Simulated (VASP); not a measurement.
Input for VASP

**POSCAR**
```
BN
1
    1.2770400000    -2.2118990000     0.0000000000
    1.2770400000     2.2118990000     0.0000000000
    0.0000000000     0.0000000000     6.7932000000
B N
2 2
Direct
  0.3333330000   0.6666670000   0.2500000000
  0.6666670000   0.3333330000   0.7500000000
  0.6666670000   0.3333330000   0.2500000000
  0.3333330000   0.6666670000   0.7500000000
```

INCAR:
```
SYSTEM = BN
PREC = Accurate
ENCUT = 520
EDIFF = 1E-6
NELM = 100
ALGO = Normal
LREAL = .FALSE.
LASPH = .TRUE.
ISMEAR = 1
SIGMA = 0.5
GGA = PE
LWAVE = .FALSE.
LCHARG = .FALSE.
ISIF = 2
```

**KPOINTS**
```
Automatic mesh
0
Gamma
8 8 3
0 0 0
```

POTCAR, in this order: B N (PBE.64 set). Program: vasp_std.

Question: One choice in this input is risky. Which, and does it do harm here?

Answer: The risk: Methfessel-Paxton smearing was used on a material with a gap. Here it does slight harm: the run (PBE GGA, plane waves, VASP's PBE PAW potentials (set 64)) converges, but the wide smearing (SIGMA = 0.5) gives states near the valence band top wrong occupations, such as 1.69 and 2.07 instead of 2. The free energy is -35.1019 eV per cell, against -35.1076 eV with the safe setting (ISMEAR = 0, SIGMA = 0.05). The energy extrapolated to zero smearing is closer, at -35.1067 eV. The pressure is -9.90 GPa against -9.86 GPa.
### OSZICAR
```
       N       E                     dE             d eps       ncg     rms          rms(c)
DAV:   1     0.682268724796E+02    0.68227E+02   -0.82388E+03   480   0.122E+03
DAV:   2    -0.341758629878E+02   -0.10240E+03   -0.94152E+02   728   0.265E+02
DAV:   3    -0.382615559357E+02   -0.40857E+01   -0.40616E+01   596   0.570E+01
DAV:   4    -0.383063707586E+02   -0.44815E-01   -0.44783E-01   588   0.638E+00
DAV:   5    -0.383071411138E+02   -0.77036E-03   -0.77022E-03   612   0.828E-01    0.108E+01
DAV:   6    -0.353980150589E+02    0.29091E+01   -0.79551E+00   552   0.228E+01    0.480E+00
DAV:   7    -0.351745801047E+02    0.22343E+00   -0.39678E-01   596   0.565E+00    0.302E+00
DAV:   8    -0.351040272078E+02    0.70553E-01   -0.27948E-01   584   0.399E+00    0.398E-01
DAV:   9    -0.351008907368E+02    0.31365E-02   -0.11143E-02   580   0.945E-01    0.169E-01
DAV:  10    -0.351018270250E+02   -0.93629E-03   -0.13950E-03   568   0.320E-01    0.401E-02
DAV:  11    -0.351019362190E+02   -0.10919E-03   -0.23929E-04   616   0.136E-01    0.276E-02
DAV:  12    -0.351019297727E+02    0.64462E-05   -0.53549E-05   556   0.648E-02    0.439E-03
DAV:  13    -0.351019301839E+02   -0.41115E-06   -0.20380E-06   532   0.135E-02
   1 F= -.35101930E+02 E0= -.35106693E+02  d E =0.142870E-01
```

The compound is BN in the hex structure. The cell was not relaxed at this level.
